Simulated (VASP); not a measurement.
```yaml
crystal:
  lattice:
    - [3.75000, 0.00000, 0.00000]
    - [0.00000, 3.75000, 0.00000]
    - [0.00000, 0.00000, 3.75000]
  atoms:
    - { symbol: Cu, position: [0.00000, 0.50000, 0.50000] }
    - { symbol: Cu, position: [0.50000, 0.00000, 0.50000] }
    - { symbol: Cu, position: [0.50000, 0.50000, 0.00000] }
    - { symbol: Au, position: [0.00000, 0.00000, 0.00000] }
```

Computed with PBE GGA, VASP's PBE PAW potentials (set 64) (plane waves; VASP). Run with 400 eV cut-off, 6×6×6 Γ-centred mesh, first-order Methfessel-Paxton smearing of 0.10 eV, potentials Cu Au.

Problem. Give the stress tensor in GPa (positive for a compressed cell).

Solution. 
```
3.34  0.00  0.00
0.00  3.34  0.00
0.00  0.00  3.34
```
The pressure is its mean diagonal, 3.34 GPa.

The compound is Cu3Au in the L1_2 structure. The cell was not relaxed at this level.
